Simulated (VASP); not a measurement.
Consider the following.

```
YN
1.0
    0.00000     2.44780     2.44780
    2.44780     0.00000     2.44780
    2.44780     2.44780     0.00000
Y N
1 1
Cartesian
  0.00000   0.00000   0.00000
  2.44780   2.44780   2.44780
```

All values below come from revTPSS meta-GGA, VASP's PBE PAW potentials (set 64) (plane waves; VASP). Run with 520 eV cut-off, 10×10×10 Γ-centred mesh, tetrahedra with Blöchl corrections, potentials Y_sv N.

Task: The job: YN (rock salt), 2 atoms, revTPSS, static run followed by bands along a high-symmetry path (six segments of 10 k-points each), 520 eV, 10×10×10 Γ-centred mesh. Roughly how much core time does it take on a busy server core?

Result: About 2 core-minutes (one run on a shared machine, a rough figure). It had 47 irreducible k-points on the mesh besides those of the band path, 12 bands, up to 804 plane waves and 21 electronic steps.

The compound is YN in the rock salt structure. It was relaxed first.
